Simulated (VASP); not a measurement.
# MgS: convergence, surface energy

MgS, slab, 14 atoms in the cell. PBEsol; PAW potentials S, Mg (PBE set). VASP 6.6.1.

Wanted: surface energy within 0.02 J/m²; top spacing change within 0.8 % of the bulk spacing; face levels within 0.05 eV.

Crystal: MgS, Fm-3m; Vacuum (Å): 12; k-point spacing in the plane (1/Å): 0.35; Face: (1 0 0).

Face levels: vacuum level at each face, counted from the valence top.

The series start from free planes on each face: 2; EDIFFG: -0.02; SCF threshold EDIFF (eV): 1e-6; ionic algorithm: IBRION 2; LREAL: .FALSE.; Cutoff ENCUT (eV): 340; atomic planes: 4. Each series keeps the choices made before it, and each single choice may use up half of a tolerance. Times cover all steps of a run.

## EDIFFG

| EDIFFG | Surface energy (J/m²) | Top spacing change (% of the bulk spacing) | Face levels, largest deviation (eV) |
|---|---|---|---|
| -0.1 | 0.493 | -1.25 | 0.022 |
| -0.05 | 0.493 | -1.25 | 0.022 |
| -0.02 | 0.493 | -1.50 | 0.008 |
| -0.01 | 0.493 | -1.54 | 0.005 |
| -0.005 (reference) | 0.493 | -1.59 | 0.000 |

Chosen: -0.1, the loosest value from which every tighter one stays within half of the tolerance.

## SCF threshold EDIFF (eV)

| SCF threshold EDIFF (eV) | Surface energy (J/m²) | Top spacing change (% of the bulk spacing) | Face levels, largest deviation (eV) | Time (s) |
|---|---|---|---|---|
| 0.0001 | 0.495 | -0.72 | 0.027 | 26 |
| 1e-5 | 0.493 | -1.25 | 0.007 | 30 |
| 1e-6 | 0.493 | -1.25 | 0.001 | 38 |
| 1e-7 (reference) | 0.493 | -1.25 | 0.000 | 46 |

Chosen: 1e-5.

## Ionic algorithm

| Ionic algorithm | Surface energy (J/m²) | Top spacing change (% of the bulk spacing) | Face levels, largest deviation (eV) | Time (s) |
|---|---|---|---|---|
| IBRION 2 | 0.493 | -1.25 | 0.000 | 30 |
| IBRION 1 | 0.493 | -1.20 | 0.010 | 31 |
| IBRION 1, MAXMIX 40 | 0.493 | -1.19 | 0.010 | 28 |
| IBRION 2, POTIM 0.2 | 0.493 | -1.16 | 0.012 | 39 |
| IBRION 3 | 0.494 | -1.24 | 0.032 | 39 |

Chosen: IBRION 2; no other choice that stays within half of the tolerance saves 30 % of the time.

## LREAL

| LREAL | Surface energy (J/m²) | Top spacing change (% of the bulk spacing) | Face levels, largest deviation (eV) | Time (s) |
|---|---|---|---|---|
| .FALSE. | 0.493 | -1.25 | 0.000 | 30 |
| Auto | 0.493 | -1.22 | 0.001 | 34 |

Chosen: .FALSE..

## Cutoff ENCUT (eV)

| Cutoff ENCUT (eV) | Surface energy (J/m²) | Top spacing change (% of the bulk spacing) | Face levels, largest deviation (eV) | Time (s) |
|---|---|---|---|---|
| 260 | 0.492 | -1.23 | 0.001 | 22 |
| 300 | 0.493 | -1.23 | 0.007 | 30 |
| 340 | 0.493 | -1.25 | 0.001 | 30 |
| 390 (reference) | 0.493 | -1.25 | 0.000 | 33 |

Chosen: 260.

## Atomic planes

| Atomic planes | Surface energy (J/m²) | Top spacing change (% of the bulk spacing) | Face levels, largest deviation (eV) | Time (s) |
|---|---|---|---|---|
| 3 | 0.513 | -0.23 | 0.190 | 14 |
| 4 | 0.492 | -1.23 | 0.185 | 22 |
| 5 | 0.501 | -0.68 | 0.081 | 26 |
| 7 (reference) | 0.501 | -0.67 | 0.000 | 35 |

Chosen: 7; the next looser run is off by more than half of the tolerance, so convergence isn't shown beyond this value.

## All choices together

| Input | Surface energy (J/m²) | Top spacing change (% of the bulk spacing) | Face levels, largest deviation (eV) | Time (s) |
|---|---|---|---|---|
| chosen settings | 0.501 | -0.67 | 0.044 | 35 |
| reference settings throughout | 0.499 | -1.34 | 0.000 | 113 |

The chosen settings stay within the tolerance of the reference run, but the reference itself isn't shown to be converged in: atomic planes.

Values of the reference run: Face levels: 5.446, 5.446 eV.

## The input

INCAR.step1:
```
SYSTEM = MgS
ALGO = Normal ; EDIFF = 1E-5
ENCUT = 260 ; GGA = PS
ISMEAR = 0 ; KPAR = 8
LASPH = .True. ; LCHARG = .False.
LREAL = .False. ; LWAVE = .False.
NELM = 120 ; PREC = Accurate
SIGMA = 0.05
```

INCAR.step3, as INCAR.step1 but for:
```
+ DIPOL = 0.5 0.5 0.5
+ EDIFFG = -0.1
+ IBRION = 2
+ IDIPOL = 3
+ ISIF = 2
+ LDIPOL = .True.
+ LVACPOTAV = .True.
+ LVHAR = .True.
+ NSW = 80
```

KPOINTS.step1:
```
Automatic mesh
0
Gamma
  5 5 21
  0 0 0
```

KPOINTS.step2:
```
Automatic mesh
0
Gamma
  5 5 1
  0 0 0
```

POSCAR.step1:
```
MgS
1.0
    3.6615294032      0.0000000000      0.0000000000
    0.0000000000      3.6615294032      0.0000000000
    1.8307647016      1.8307647016      2.5890922705
S Mg
1 1
Direct
    0.5000000000      0.5000000000      0.0000000000
    0.0000000000      0.0000000000      0.0000000000
```

POSCAR.step2:
```
MgS
1.0
    3.6615294032      0.0000000000      0.0000000000
    0.0000000000      3.6615294032      0.0000000000
    0.0000000000      0.0000000000     27.5345536228
S Mg
7 7
Direct
    0.7500000000      0.7500000000      0.2179080178
    0.2500000000      0.2500000000      0.3119386785
    0.7500000000      0.7500000000      0.4059693392
    0.2500000000      0.2500000000      0.5000000000
    0.7500000001      0.7500000001      0.5940306608
    0.2500000001      0.2500000001      0.6880613215
    0.7500000001      0.7500000001      0.7820919822
    0.2500000000      0.2500000000      0.2179080178
    0.7500000000      0.7500000000      0.3119386785
    0.2500000000      0.2500000000      0.4059693392
    0.7500000000      0.7500000000      0.5000000000
    0.2500000001      0.2500000001      0.5940306608
    0.7500000001      0.7500000001      0.6880613215
    0.2500000001      0.2500000001      0.7820919822
```

POSCAR.step3:
```
MgS
1.0
    3.6615294032      0.0000000000      0.0000000000
    0.0000000000      3.6615294032      0.0000000000
    0.0000000000      0.0000000000     27.5345536228
S Mg
7 7
Selective dynamics
Direct
    0.7500000000      0.7500000000      0.2179080178  T T T
    0.2500000000      0.2500000000      0.3119386785  T T T
    0.7500000000      0.7500000000      0.4059693392  F F F
    0.2500000000      0.2500000000      0.5000000000  F F F
    0.7500000001      0.7500000001      0.5940306608  F F F
    0.2500000001      0.2500000001      0.6880613215  T T T
    0.7500000001      0.7500000001      0.7820919822  T T T
    0.2500000000      0.2500000000      0.2179080178  T T T
    0.7500000000      0.7500000000      0.3119386785  T T T
    0.2500000000      0.2500000000      0.4059693392  F F F
    0.7500000000      0.7500000000      0.5000000000  F F F
    0.2500000001      0.2500000001      0.5940306608  F F F
    0.7500000001      0.7500000001      0.6880613215  T T T
    0.2500000001      0.2500000001      0.7820919822  T T T
```

Commands (each step's output is kept before the next begins):
```
cat potpaw_PBE.64/S/POTCAR potpaw_PBE.64/Mg/POTCAR > POTCAR
cp INCAR.step1 INCAR
cp KPOINTS.step1 KPOINTS
cp POSCAR.step1 POSCAR
mpirun -np 8 vasp_std > vasp.out
rm WAVECAR CHG
cp KPOINTS.step2 KPOINTS
cp POSCAR.step2 POSCAR
mpirun -np 8 vasp_std > vasp.out
rm WAVECAR CHG
cp INCAR.step3 INCAR
cp POSCAR.step3 POSCAR
mpirun -np 8 vasp_std > vasp.out
```

Limits: The face is cut as in the bulk; no reconstruction is tried; band edges are those on the mesh, and even and odd meshes hold different points.

The chosen input took VASP 6.6.1 35 s on 8 cores (Intel Xeon 6975P-C (Granite Rapids)), a shared host.
